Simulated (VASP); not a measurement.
A convergence study with VASP on TlCl (CsCl type): one setting is varied, all else stays as given below, so the limit is that of these other settings. ε∞ is the independent-particle value.

```
TlCl
1.0
    3.84000     0.00000     0.00000
    0.00000     3.84000     0.00000
    0.00000     0.00000     3.84000
Tl Cl
1 1
Cartesian
  0.00000   0.00000   0.00000
  1.92000   1.92000   1.92000
```

Calculation: PBE GGA, VASP's PBE PAW potentials (set 64) (plane waves; VASP). The tightest run used: 550 eV cut-off, 6×6×6 Γ-centred mesh, Gaussian smearing of 0.050 eV, potentials Tl_d Cl.

| setting | mean ε∞ | bands |
|---|---|---|
| NBANDS = 11 | 3.63 | 11 |
| NBANDS = 12 | 4.67 | 12 |
| NBANDS = 14 | 5.38 | 14 |

Q: These are the cheaper rows. Estimate the results at NBANDS = 138, and how far the last row shown lies from them.

A: 
```json
[
 {"quantity": "mean ε∞", "tightest run": "5.87", "last row shown is off by": "-0.49"}
]
```

The compound is TlCl in the CsCl type structure. The cell was not relaxed at this level.
